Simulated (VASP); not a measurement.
Crystal: BeZn2Se3.

```
Be Zn Se
1.0
     3.99136    0.00000    0.00000
    -1.99568    3.45662    0.00000
     0.00000    0.00000    9.70575
Be Zn Se
1 2 3
Direct
  0.33333 0.66667 0.66338
  0.00000 0.00000 0.99513
  0.66667 0.33333 0.34271
  0.00000 0.00000 0.24915
  0.66667 0.33333 0.59955
  0.33333 0.66667 0.90009
```

The cell was built by a generator and needn't be a form met in nature.

- Program: VASP 6.6.1
- Task: relaxation of cell and atoms
- Functional: PBE
- Potentials or basis: VASP PAW PBE potentials, release 64 (Be, Zn, Se)
- Cutoff: 520 eV
- k mesh: 4 × 4 × 2
- Occupations: gaussian, width 0.15 eV
- Spin: no spin polarisation

At the start: pressure -2.2 GPa; volume 22.32 Å³/atom.

Q: Where does the relaxation end?

A: Over 8 steps the energy falls by 6.6 meV/atom and the volume is 21.57 Å³/atom (-3.3 %); space group P3m1 (No. 156, to 0.05 Å).

Step by step:
```tsv
step	energy change (eV)	largest force (eV/Å)	pressure (GPa)	volume (Å³)
1	0.0000	0.3911	-2.18	133.91
2	-0.0340	0.1567	0.88	128.11
3	-0.0357	0.2155	-0.10	129.33
4	-0.0357	0.1971	0.53	129.01
5	-0.0358	0.2093	0.13	129.20
6	-0.0357	0.2026	0.11	129.11
7	-0.0383	0.1143	-0.21	129.28
8	-0.0393	0.0761	-0.26	129.43
```

Final structure:
```xyz
6
Lattice="3.9404 0.0000 0.0000 -1.9702 3.4125 0.0000 0.0000 0.0000 9.6254" Properties=species:S:1:pos:R:3 pbc="T T T"
Be    0.0000    2.2750    6.4193
Zn    0.0000    0.0000    9.5616
Zn    1.9702    1.1375    3.2967
Se   -1.9702    3.4125    2.4007
Se    1.9702    1.1375    5.7675
Se    0.0000    2.2750    8.6494
```

Caveat: the k mesh is coarse (spacing up to 0.45 Å⁻¹), so the values aren't converged; the relaxation stopped at a loose force limit of 0.08 eV/Å, so its end isn't a converged minimum.

The PBE cell relaxation behind this (6 atoms in its input) needed 60 s of wall time on one MPI rank of Intel Xeon Platinum 8488C (Sapphire Rapids). Command: `mpirun -np 1 vasp_std > vasp.out`. The host was shared, so the time is rough.
